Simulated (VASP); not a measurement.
Here is the system:

```yaml
crystal:
  lattice:
    - [3.74293, 0.00000, 0.00000]
    - [-1.87146, 3.24147, 0.00000]
    - [0.00000, 0.00000, 6.28535]
  atoms:
    - { symbol: Zr, position: [0.00000, 0.00000, 0.00000] }
    - { symbol: Se, position: [0.66667, 0.33333, 0.75588] }
    - { symbol: Se, position: [0.33333, 0.66667, 0.24412] }
```

Calculation: PBE GGA, VASP's PBE PAW potentials (set 64) (plane waves; VASP). Settings: 300 eV cut-off, 8×8×4 Γ-centred mesh, Fermi-Dirac smearing of 0.050 eV, potentials Zr_sv Se.

At this cut-off the stress carries a Pulay error, which pulls relaxed volumes low.

Q: Give the stress tensor in GPa (positive for a compressed cell).

A: 
```
4.83  0.00  0.00
0.00  4.83  0.00
0.00  0.00  5.54
```
The pressure is its mean diagonal, 5.07 GPa.

The structure comes from a computed database's ZrSe2 entry; how it stands against other phases isn't given here. The cell was not relaxed at this level.
